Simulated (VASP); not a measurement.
All values below come from PBE GGA, VASP's PBE PAW potentials (set 64) (plane waves; VASP).

VASP ran on this input.

KPOINTS:
```
kpoints
0
Gamma
 8 8 4
0 0 0
```

INCAR:
```
SYSTEM = SnS2
PREC = Accurate
ENCUT = 520
EDIFF = 1E-7
NELM = 100
ALGO = Normal
LREAL = .FALSE.
LASPH = .TRUE.
ISMEAR = 0
SIGMA = 0.05
GGA = PE
LMAXMIX = 4
LWAVE = .FALSE.
LCHARG = .FALSE.
ISIF = 4
IBRION = 2
NSW = 30
EDIFFG = -0.01
```

File POSCAR:
```
SnS2
1
    1.8496374679    -3.2036663564     0.0000000000
    1.8496374679     3.2036663564     0.0000000000
    0.0000000000     0.0000000000     6.9566951509
Sn S
1 2
Direct
  0.0000000000   0.0000000000   0.0000000000
  0.3333330000   0.6666670000   0.2124347026
  0.6666670000   0.3333330000   0.7875652974
```

POTCAR, in this order: Sn_d S (PBE.64 set). Program: vasp_std.

Without a dispersion term in the relaxation, distances and binding between the weakly bound layers, chains or molecules are unreliable, and so is what depends on them.

Question: Predict the energy per atom (σ→0).

Answer: 
```
Property                        Value
---------------------  --------------
energy per atom (σ→0)  -4.408 eV/atom
```

**OSZICAR**
```
...
DAV:   8    -0.132222344761E+02    0.82924E-03   -0.29295E-02  1611   0.182E+00    0.615E-01
DAV:   9    -0.132226960057E+02   -0.46153E-03   -0.25804E-03  1571   0.437E-01    0.142E-01
DAV:  10    -0.132226973490E+02   -0.13433E-05   -0.33055E-04  1750   0.156E-01    0.782E-02
DAV:  11    -0.132227561922E+02   -0.58843E-04   -0.93432E-05  1439   0.644E-02    0.241E-02
DAV:  12    -0.132227551852E+02    0.10070E-05   -0.38455E-06  1730   0.147E-02    0.167E-02
DAV:  13    -0.132227573715E+02   -0.21863E-05   -0.47814E-06  1381   0.164E-02    0.513E-03
DAV:  14    -0.132227573481E+02    0.23342E-07   -0.26982E-07  1691   0.345E-03
   1 F= -.13222757E+02 E0= -.13222757E+02  d E =-.132228E+02
```

The compound is SnS2 in the 1T layered structure. It was relaxed first, which changed the volume by +21 %.
